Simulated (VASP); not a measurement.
# MgReO3 (Pm-3m) in VASP: a series of runs

The runs below take MgReO3 through single point, relaxation of cell and atoms, with PBEsol.

Everything below comes from runs of VASP 6.6.1. Logs are shortened: lines on timing, memory, paths and dates and some standing lists are left out, and cuts for length are marked.

## 1. The cell of the first run

The structure is cubic, space group Pm-3m (No. 221). The conventional cell has a = 3.852 Å, b = 3.852 Å, c = 3.852 Å, α = 90.00°, β = 90.00°, γ = 90.00°. Mg (site symmetry m-3m) has 12 O at 2.72 Å and 8 Re at 3.34 Å within 3.6 Å. Re (site symmetry m-3m) has 6 O at 1.93 Å within 2.6 Å. O (site symmetry 4/mmm) has 2 Re at 1.93 Å within 2.6 Å.

## 2. Single point, PBEsol

Contents of INCAR:

```
ALGO     = Normal         # electronic algorithm
EDIFF    = 1E-6           # SCF threshold, eV
ENCUT    = 600            # plane-wave cutoff, eV
GGA      = PS             # functional
GGA_COMPAT= F            
ISIF     = 2              # what is computed and relaxed
ISMEAR   = -1             # smearing method
LASPH    = T              # aspherical terms in the spheres
LCHARG   = F              # write CHGCAR
LREAL    = F              # projectors in reciprocal space
LWAVE    = F              # write WAVECAR
NBANDS   = 22             # bands
NELM     = 120            # most SCF steps
PREC     = Accurate       # precision mode
SIGMA    = 0.1            # smearing width, eV
```

Contents of KPOINTS:

```
k-points
0
Gamma
  7 7 7
```

Contents of POSCAR:

```
MgReO3
1.0
    3.8518557300      0.0000000000      0.0000000000
    0.0000000000      3.8518557300      0.0000000000
    0.0000000000      0.0000000000      3.8518557300
Mg Re O
1 1 3
Direct
    0.0000000000      0.0000000000      0.0000000000
    0.5000000000      0.5000000000      0.5000000000
    0.5000000000      0.5000000000      0.0000000000
    0.0000000000      0.5000000000      0.5000000000
    0.5000000000      0.0000000000      0.5000000000
```

Potentials or basis: VASP PAW PBE potentials, release 64 (Mg, Re, O).

Run with:

```
> cat potpaw_PBE.64/Mg/POTCAR potpaw_PBE.64/Re/POTCAR potpaw_PBE.64/O/POTCAR > POTCAR
> mpirun -np 1 vasp_std > vasp.out
```

OUTCAR:

```text
EDIFF = 1E-6
   ENCUT = 600
   GGA = PS
   ISIF = 2
   ISMEAR = -1
   LASPH = T
   LREAL = F
   NELM = 120
   PREC = Accurate

 ion  position               nearest neighbor table
   1  0.000  0.000  0.000-   3 2.72   4 2.72   5 2.72   4 2.72   5 2.72   3 2.72   4 2.72   4 2.72
                             3 2.72   5 2.72   5 2.72   3 2.72   2 3.34   2 3.34   2 3.34   2 3.34
   2  0.500  0.500  0.500-   3 1.93   4 1.93   5 1.93   3 1.93   5 1.93   4 1.93   1 3.34   1 3.34
                             1 3.34   1 3.34   1 3.34   1 3.34   1 3.34   1 3.34
   3  0.500  0.500  0.000-   2 1.93   2 1.93   1 2.72   1 2.72   1 2.72   1 2.72
   4  0.000  0.500  0.500-   2 1.93   2 1.93   1 2.72   1 2.72   1 2.72   1 2.72
   5  0.500  0.000  0.500-   2 1.93   2 1.93   1 2.72   1 2.72   1 2.72   1 2.72

  LATTYP: Found a simple cubic cell.
 ALAT       =     3.8518557300

  Lattice vectors:

 A1 = (   3.8518557300,   0.0000000000,   0.0000000000)
 A2 = (   0.0000000000,   3.8518557300,   0.0000000000)
 A3 = (   0.0000000000,   0.0000000000,   3.8518557300)

Analysis of symmetry for initial positions (statically):
=====================================================================
 Subroutine PRICEL returns:
 Original cell was already a primitive cell.

 Routine SETGRP: Setting up the symmetry group for a
 simple cubic supercell.

 Subroutine GETGRP returns: Found 48 space group operations
 (whereof 48 operations were pure point group operations)
 out of a pool of 48 trial point group operations.

The static configuration has the point symmetry O_h .

Analysis of symmetry for dynamics (positions and initial velocities):
=====================================================================
 Subroutine PRICEL returns:
 Original cell was already a primitive cell.

 Routine SETGRP: Setting up the symmetry group for a
 simple cubic supercell.

 Subroutine GETGRP returns: Found 48 space group operations
 (whereof 48 operations were pure point group operations)
 out of a pool of 48 trial point group operations.

The dynamic configuration has the point symmetry O_h .

 Subroutine INISYM returns: Found 48 space group operations
 (whereof 48 operations are pure point group operations),
 and found     1 'primitive' translations

----------------------------------------------------------------------------------------

                                     Primitive cell

  volume of cell :      57.1492

  direct lattice vectors                    reciprocal lattice vectors
     3.851855730  0.000000000  0.000000000     0.259615123  0.000000000  0.000000000
     0.000000000  3.851855730  0.000000000     0.000000000  0.259615123  0.000000000
     0.000000000  0.000000000  3.851855730     0.000000000  0.000000000  0.259615123

  length of vectors
     3.851855730  3.851855730  3.851855730     0.259615123  0.259615123  0.259615123

  position of ions in fractional coordinates (direct lattice)
     0.000000000  0.000000000  0.000000000
     0.500000000  0.500000000  0.500000000
     0.500000000  0.500000000  0.000000000
     0.000000000  0.500000000  0.500000000
     0.500000000  0.000000000  0.500000000

  ion indices of the primitive-cell ions
   primitive index   ion index
                 1           1
                 2           2
                 3           3
                 4           4
                 5           5

----------------------------------------------------------------------------------------

 KPOINTS: k-points

Automatic generation of k-mesh.
 Grid dimensions read from file:
 generate k-points for:    7    7    7

 Generating k-lattice:

  Cartesian coordinates                     Fractional coordinates (reciprocal lattice)
     0.037087875  0.000000000  0.000000000     0.142857143  0.000000000  0.000000000
     0.000000000  0.037087875  0.000000000     0.000000000  0.142857143  0.000000000
     0.000000000  0.000000000  0.037087875     0.000000000  0.000000000  0.142857143

  Length of vectors
     0.037087875  0.037087875  0.037087875

  Shift w.r.t. Gamma in fractional coordinates (k-lattice)
     0.000000000  0.000000000  0.000000000

 Subroutine IBZKPT returns following result:
 ===========================================

 Found     20 irreducible k-points:

 Following reciprocal coordinates:
            Coordinates               Weight
  0.000000  0.000000  0.000000      1.000000
  0.142857  0.000000  0.000000      6.000000
  0.285714  0.000000  0.000000      6.000000
  0.428571  0.000000  0.000000      6.000000
  0.142857  0.142857  0.000000     12.000000
  0.285714  0.142857  0.000000     24.000000
[... 12 lines left out ...]
  0.428571  0.428571  0.285714     24.000000
  0.428571  0.428571  0.428571      8.000000
   k-points           NKPTS =     20   k-points in BZ     NKDIM =     20   number of bands    NBANDS=     22
   number of dos      NEDOS =    301   number of ions     NIONS =      5
   total plane-waves  NPLWV =  32768
   dimension x,y,z NGX =    32 NGY =   32 NGZ =   32
   dimension x,y,z NGXF=    64 NGYF=   64 NGZF=   64
   ions per type =               1   1   3
   NGX,Y,Z   is equivalent  to a cutoff of  13.81, 13.81, 13.81 a.u.
   NGXF,Y,Z  is equivalent  to a cutoff of  27.62, 27.62, 27.62 a.u.
 SYSTEM =  unknown system
   PREC   = accura    normal or accurate (medium, high low for compatibility)
   ISTART =      0    job   : 0-new  1-cont  2-samecut
   ICHARG =      2    charge: 1-file 2-atom 10-const
   ISPIN  =      1    spin polarized calculation?
   LNONCOLLINEAR =      F non collinear calculations
   LSORBIT =      F    spin-orbit coupling
   LASPH  =      T    aspherical Exc in radial PAW
   ENCUT  =  600.0 eV  44.10 Ry    6.64 a.u.   7.69  7.69  7.69*2*pi/ulx,y,z
   NELM   =    120;   NELMIN=  2; NELMDL= -5     # of ELM steps
   EDIFF  = 0.1E-05   stopping-criterion for ELM
   LREAL  =      F    real-space projection
[... 7 lines left out ...]
   TEBEG  =    0.0;   TEEND  =   0.0 temperature during run
   PSTRESS=    0.0 pullay stress
   NELECT =      27.0000    total number of electrons
   NUPDOWN=      -1.0000    fix difference up-down
   EMIN   =  10.00;   EMAX   =-10.00  energy-range for DOS
   EFERMI =   0.00;   METHOD = LEGACY
   ISMEAR =    -1;   SIGMA  =   0.10  broadening in eV -4-tet -1-fermi 0-gaus
   EFERMI_NEDOS =   21; number of points for ismear=-14 and -15
   IALGO  =     38    algorithm
   IMIX   =      4    mixing-type and parameters
     AMIX     =   0.40;   BMIX     =  1.00
     AMIX_MAG =   1.60;   BMIX_MAG =  1.00
  volume/ion in A,a.u.               =      11.43        77.13
  Fermi-wavevector in a.u.,A,eV,Ry     =   1.275047  2.409489 22.119589  1.625744
  Thomas-Fermi vector in A             =   2.407781
   LORBIT       =      0    0 simple, 1 ext, 2 COOP (PROOUT), +10 PAW based schemes
   GGA     = PS    functional components
   LHFCALC =     F    Hartree Fock is set to
   AEXX    =    0.0000 exact exchange contribution
   IVDW    =     0    specifies the selected vdW correction
   LEPSILON=     F    determine dielectric tensor
   LRPA    =     F    only Hartree local field effects (RPA)
 non-spin polarized calculation
  energy-cutoff  :      600.00
  volume of cell :       57.15
 maximum number of plane-waves:      1935
 NGX is ok and might be reduce to    32
   NGX = 15   NGY = 15   NGZ = 15

 number of electron      26.9999994 magnetization

 Free energy of the ion-electron system (eV)
  ---------------------------------------------------
  ext. energy  EPLUGINS =         0.00000000
  ---------------------------------------------------
  free energy    TOTEN  =       -37.57881458 eV

  energy without entropy =      -37.51837756  energy(sigma->0) =      -37.54859607

 E-fermi :   6.4865     XC(G=0): -11.2294

 val. band max:        6.4320920681   @ k =   0.2857   0.0000   0.0000
 cond. band min:       6.5319212696   @ k =   0.2857   0.2857   0.1429
 fundamental gap:      0.0998292015
 Fermi energy:         6.4865211075

 k-point     1 :       0.0000    0.0000    0.0000
  band No.  band energies     occupation
      1     -15.4059      2.00000
      2     -14.2697      2.00000
      3     -14.2697      2.00000
      4      -0.6087      2.00000
      5      -0.6087      2.00000
      6      -0.6087      2.00000
[... 14 lines left out ...]
     21      14.4629      0.00000
     22      14.4629      0.00000

 k-point     2 :       0.1429    0.0000    0.0000
  band No.  band energies     occupation
      1     -15.3088      2.00000
      2     -14.2637      2.00000
      3     -14.1809      2.00000
      4      -1.0832      2.00000
      5      -0.6130      2.00000
      6      -0.6130      2.00000
[... 14 lines left out ...]
     21      14.2900      0.00000
     22      14.2901      0.00000

 k-point     3 :       0.2857    0.0000    0.0000
  band No.  band energies     occupation
      1     -15.1213      2.00000
      2     -14.2503      2.00000
      3     -13.9125      2.00000
      4      -2.3123      2.00000
      5      -0.6380      2.00000
      6      -0.6380      2.00000
[... 14 lines left out ...]
     21      13.9480      0.00000
     22      13.9480      0.00000
[... 376 lines left out ...]
 k-point    19 :       0.4286    0.4286    0.2857
  band No.  band energies     occupation
      1     -13.9654      2.00000
      2     -13.5383      2.00000
      3     -13.5099      2.00000
      4      -3.3424      2.00000
      5      -3.2988      2.00000
      6      -2.7841      2.00000
[... 14 lines left out ...]
     21      14.5149      0.00000
     22      14.9761      0.00000

 k-point    20 :       0.4286    0.4286    0.4286
  band No.  band energies     occupation
      1     -13.5657      2.00000
      2     -13.4923      2.00000
      3     -13.4923      2.00000
      4      -3.3467      2.00000
      5      -3.2888      2.00000
      6      -3.2888      2.00000
[... 14 lines left out ...]
     21      14.2559      0.00000
     22      14.7859      0.00000

------------------------ aborting loop because EDIFF is reached ----------------------------------------

  FORCE on cell =-STRESS in cart. coord.  units (eV):
  Direction    XX          YY          ZZ          XY          YZ          ZX
  --------------------------------------------------------------------------------------
  -------------------------------------------------------------------------------------
  Total        2.4659421      2.4659421      2.4659421     -0.0000000      0.0000000     -0.0000000
  in kB       69.1326832     69.1326832     69.1326832     -0.0000000      0.0000000     -0.0000000
  external PRESSURE =      69.1326832 kB  Pullay stress =       0.0000000 kB

 VOLUME and BASIS-vectors are now :
 -----------------------------------------------------------------------------
  energy-cutoff  :      600.00
  volume of cell :       57.15
      direct lattice vectors                 reciprocal lattice vectors
     3.851855730  0.000000000  0.000000000     0.259615123  0.000000000  0.000000000
     0.000000000  3.851855730  0.000000000     0.000000000  0.259615123  0.000000000
     0.000000000  0.000000000  3.851855730     0.000000000  0.000000000  0.259615123

 POSITION                                       TOTAL-FORCE (eV/Angst)
 -----------------------------------------------------------------------------------
      0.00000      0.00000      0.00000         0.000000      0.000000      0.000000
      1.92593      1.92593      1.92593         0.000000      0.000000      0.000000
      1.92593      1.92593      0.00000         0.000000      0.000000      0.000000
      0.00000      1.92593      1.92593         0.000000      0.000000      0.000000
      1.92593      0.00000      1.92593         0.000000      0.000000      0.000000
 -----------------------------------------------------------------------------------
    total drift:                                0.000000     -0.000000     -0.000000

  FREE ENERGIE OF THE ION-ELECTRON SYSTEM (eV)
  ---------------------------------------------------
  free  energy   TOTEN  =       -37.5788145799 eV

  energy  without entropy=      -37.5183775583  energy(sigma->0) =      -37.54859607
```

Run time: 70 s. Hardware: 1 thread of Intel Xeon 8259CL, shared host; peak memory 0.19 GiB.

Results:

```yaml
Free_energy: -37.5788 eV
Pressure: 6.9 GPa
Band_gap_on_the_k_mesh: zero (an odd number of electrons rules out a gap without spin polarisation)
```

Caveat: the cell stands under pressure; the PAW data sets were made with another functional, which shifts forces and pressure a little; spin-orbit coupling is left out, which moves the levels of the heavy elements; an odd number of electrons without spin polarisation forces a metal; a magnetic or distorted state may lie lower.

## 3. Single point, PBEsol

This run uses another cell than the first one, of 11.78 Å³/atom.

Contents of INCAR:

```
SYSTEM = MgReO3
PREC = Accurate ; ENCUT = 600
EDIFF = 1E-6 ; ISMEAR = -1
SIGMA = 0.1 ; LREAL = .FALSE.
LASPH = .TRUE. ; NELM = 120
ALGO = Normal ; ISIF = 2
LWAVE = .FALSE. ; LCHARG = .FALSE.
GGA = PS ; NBANDS = 22
GGA_COMPAT = .FALSE.
```

Contents of KPOINTS:

```
regular mesh
0
G
  6 6 6
  0 0 0
```

Edit POSCAR of step 2 so:

```diff
@@ -2,5 +2,5 @@
 1.0
-    3.8518557300      0.0000000000      0.0000000000
-    0.0000000000      3.8518557300      0.0000000000
-    0.0000000000      0.0000000000      3.8518557300
+    3.8905704420      0.0000000000      0.0000000000
+    0.0000000000      3.8905704420      0.0000000000
+    0.0000000000      0.0000000000      3.8905704420
 Mg Re O
```

Potentials or basis: VASP PAW PBE potentials, release 64 (Mg, Re, O).

Run with:

```
> cat potpaw_PBE.64/Mg/POTCAR potpaw_PBE.64/Re/POTCAR potpaw_PBE.64/O/POTCAR > POTCAR
> mpirun -np 1 vasp_std > vasp.out
```

OUTCAR:

```text
SYSTEM = MgReO3
   PREC = Accurate
   ENCUT = 600
   EDIFF = 1E-6
   ISMEAR = -1
   LREAL = .FALSE.
   LASPH = .TRUE.
   NELM = 120
   ISIF = 2
   GGA = PS

 ion  position               nearest neighbor table
   1  0.000  0.000  0.000-   3 2.75   4 2.75   5 2.75   4 2.75   5 2.75   3 2.75   4 2.75   4 2.75
                             3 2.75   5 2.75   5 2.75   3 2.75   2 3.37   2 3.37   2 3.37   2 3.37
   2  0.500  0.500  0.500-   3 1.95   4 1.95   5 1.95   3 1.95   5 1.95   4 1.95   1 3.37   1 3.37
                             1 3.37   1 3.37   1 3.37   1 3.37   1 3.37   1 3.37
[... 700 lines left out ...]
  -------------------------------------------------------------------------------------
  Total        0.0716595      0.0716595      0.0716595      0.0000000     -0.0000000      0.0000000
  in kB        1.9495951      1.9495951      1.9495951      0.0000000     -0.0000000      0.0000000
  external PRESSURE =       1.9495951 kB  Pullay stress =       0.0000000 kB

 VOLUME and BASIS-vectors are now :
 -----------------------------------------------------------------------------
  energy-cutoff  :      600.00
  volume of cell :       58.89
      direct lattice vectors                 reciprocal lattice vectors
     3.890570442  0.000000000  0.000000000     0.257031717  0.000000000  0.000000000
     0.000000000  3.890570442  0.000000000     0.000000000  0.257031717  0.000000000
     0.000000000  0.000000000  3.890570442     0.000000000  0.000000000  0.257031717

 POSITION                                       TOTAL-FORCE (eV/Angst)
 -----------------------------------------------------------------------------------
      0.00000      0.00000      0.00000         0.000000      0.000000      0.000000
      1.94529      1.94529      1.94529         0.000000      0.000000      0.000000
      1.94529      1.94529      0.00000         0.000000      0.000000      0.000000
      0.00000      1.94529      1.94529         0.000000      0.000000      0.000000
      1.94529      0.00000      1.94529         0.000000      0.000000      0.000000
 -----------------------------------------------------------------------------------
    total drift:                                0.000000     -0.000000     -0.000000

  FREE ENERGIE OF THE ION-ELECTRON SYSTEM (eV)
  ---------------------------------------------------
  free  energy   TOTEN  =       -37.5474418155 eV

  energy  without entropy=      -37.4345720768  energy(sigma->0) =      -37.49100695
```

Run time: 65 s. Hardware: 1 thread of Intel Xeon 8259CL, shared host; peak memory 0.19 GiB.

Results:

```yaml
Free_energy: -37.5474 eV
Pressure: 0.2 GPa
Band_gap_on_the_k_mesh: zero (an odd number of electrons rules out a gap without spin polarisation)
```

Caveat: the PAW data sets were made with another functional, which shifts forces and pressure a little; spin-orbit coupling is left out, which moves the levels of the heavy elements; an odd number of electrons without spin polarisation forces a metal; a magnetic or distorted state may lie lower.

## 4. Relaxation of cell and atoms, PBEsol

This run uses another cell than the first one, of 8.50 Å³/atom.

Contents of INCAR:

```
SYSTEM = MgReO3
ALGO = Normal
EDIFF = 1E-7
EDIFFG = -0.01
ENCUT = 600
GGA = PS
GGA_COMPAT = .FALSE.
IBRION = 2
ISIF = 3
ISMEAR = -1
LASPH = .TRUE.
LCHARG = .FALSE.
LREAL = .FALSE.
LWAVE = .FALSE.
NELM = 120
NELMIN = 4
NSW = 80
PREC = Accurate
SIGMA = 0.1
```

Contents of KPOINTS:

```
k-points
0
G
  7 7 7
  0 0 0
```

Edit POSCAR of step 3 so:

```diff
@@ -2,5 +2,5 @@
 1.0
-    3.8905704420      0.0000000000      0.0000000000
-    0.0000000000      3.8905704420      0.0000000000
-    0.0000000000      0.0000000000      3.8905704420
+    3.4900000000      0.0000000000      0.0000000000
+    0.0000000000      3.4900000000      0.0000000000
+    0.0000000000      0.0000000000      3.4900000000
 Mg Re O
```

Run with:

```
> cat potpaw_PBE.64/Mg/POTCAR potpaw_PBE.64/Re/POTCAR potpaw_PBE.64/O/POTCAR > POTCAR
> mpirun -np 1 vasp_std > vasp.out
```

Wall time 7.6 min (1 thread of Intel Xeon 8259CL, shared host); peak memory 0.18 GiB.

It converged, with:

- Free energy: -37.5823 eV
- Relaxed volume: 11.75 Å³/atom
- Relaxed cell: a = 3.888 Å, b = 3.888 Å, c = 3.888 Å, α = 90.00°, β = 90.00°, γ = 90.00°
- Space group after relaxing (to 0.1 Å): Pm-3m (No. 221)
- Pressure after relaxing: 0.0 GPa
- Band gap on the k mesh: zero (an odd number of electrons rules out a gap without spin polarisation)

Final structure:
```xyz
5
Lattice="3.8877 0.0000 0.0000 0.0000 3.8877 0.0000 0.0000 0.0000 3.8877" Properties=species:S:1:pos:R:3 pbc="T T T"
Mg    0.0000    0.0000    0.0000
Re    1.9439    1.9439    1.9439
O     1.9439    1.9439    0.0000
O     0.0000    1.9439    1.9439
O     1.9439    3.8877    1.9439
```

Levels at points of the mesh, in eV from the Fermi level:
```tsv
k point	band 9	band 10	band 11	band 12	band 13	band 14	band 15	band 16	band 17
(0.00, 0.00, 0.00)	-4.68	-4.38	-4.38	-4.38	-2.64	-2.64	-2.64	-1.64	1.65
```

Caveat: the volume moved by over 15 % at a fixed basis, so the end points are rough; the PAW data sets were made with another functional, which shifts forces and pressure a little; spin-orbit coupling is left out, which moves the levels of the heavy elements; an odd number of electrons without spin polarisation forces a metal; a magnetic or distorted state may lie lower.

## 5. Overview

```csv
task,cell,k mesh,gap on the mesh (eV),pressure (GPa)
single point,"a = 3.852 Å, 5 atoms",7 × 7 × 7,none,6.9
single point,"a = 3.891 Å, 5 atoms",6 × 6 × 6,none,0.2
relaxation of cell and atoms,"relaxed from a = 3.490 Å, 5 atoms",7 × 7 × 7,none,0.0
```

Alike in all rows: level PBEsol; potentials or basis VASP PAW PBE potentials, release 64 (Mg, Re, O); no spin polarisation; cutoff (eV) 600; smearing fermi-dirac 0.1 eV.

Caveats: the PAW data sets were made with another functional, which shifts forces and pressure a little; spin-orbit coupling is left out, which moves the levels of the heavy elements; an odd number of electrons without spin polarisation forces a metal; a magnetic or distorted state may lie lower; the cell stands under pressure (at least some runs); the volume moved by over 15 % at a fixed basis, so the end points are rough (at least some runs).

Total energies depend on the potentials used, so only differences within one code and one set of settings carry meaning.
